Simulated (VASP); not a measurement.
OSZICAR of a VASP run on Zn (hcp):

File OSZICAR:
```
       N       E                     dE             d eps       ncg     rms          rms(c)
RMM:   1     0.882316209996E+02    0.88232E+02   -0.91109E+03  1536   0.178E+03
RMM:   2     0.676511088621E+01   -0.81467E+02   -0.11113E+03  1536   0.283E+02
RMM:   3    -0.188172536725E+01   -0.86468E+01   -0.10578E+02  1536   0.110E+02
RMM:   4    -0.234197366482E+01   -0.46025E+00   -0.38980E+00  1536   0.220E+01
RMM:   5    -0.236221406762E+01   -0.20240E-01   -0.32116E-01  1536   0.662E+00
RMM:   6    -0.236397601761E+01   -0.17619E-02   -0.43366E-02  1536   0.187E+00
RMM:   7    -0.236409552218E+01   -0.11950E-03   -0.67460E-03  1536   0.685E-01
RMM:   8    -0.236409314635E+01    0.23758E-05   -0.10742E-03  1536   0.238E-01
RMM:   9    -0.236409044398E+01    0.27024E-05   -0.16865E-04  3658   0.892E-02
RMM:  10    -0.236409015440E+01    0.28958E-06   -0.18543E-05  3097   0.257E-02
RMM:  11    -0.236409030898E+01   -0.15458E-06   -0.22100E-06  2444   0.103E-02
RMM:  12    -0.236409032084E+01   -0.11863E-07   -0.33948E-07  2085   0.352E-03    0.353E+00
RMM:  13    -0.219544521036E+01    0.16865E+00   -0.84789E-01  6144   0.125E+01    0.274E+00
RMM:  14    -0.218707208893E+01    0.83731E-02   -0.15996E-02  5102   0.188E+00    0.143E+00
RMM:  15    -0.218304895734E+01    0.40231E-02   -0.15933E-03  4915   0.407E-01    0.423E-02
RMM:  16    -0.218305720717E+01   -0.82498E-05   -0.23685E-05  3425   0.603E-02    0.290E-02
RMM:  17    -0.218305909488E+01   -0.18877E-05   -0.45706E-06  3002   0.348E-02    0.160E-03
RMM:  18    -0.218305904751E+01    0.47364E-07   -0.76277E-07  2022   0.113E-02
   1 F= -.21830590E+01 E0= -.21827985E+01  d E =-.781672E-03
```

Question: Which electronic solver shows in the log?

Answer: It is RMM-DIIS (ALGO = Fast or VeryFast). The INCAR had ALGO = VeryFast.

Question: Can the final energy be trusted as converged?

Answer: The run converged. It stopped with EDIFF = 1E-6, NELM = 100 (PBE GGA, plane waves, VASP's PBE PAW potentials (set 64)).

The compound is Zn in the hcp structure. The cell was not relaxed at this level. The run is one of a series of settings (ALGO = VeryFast against the base run), some of them coarse on purpose.
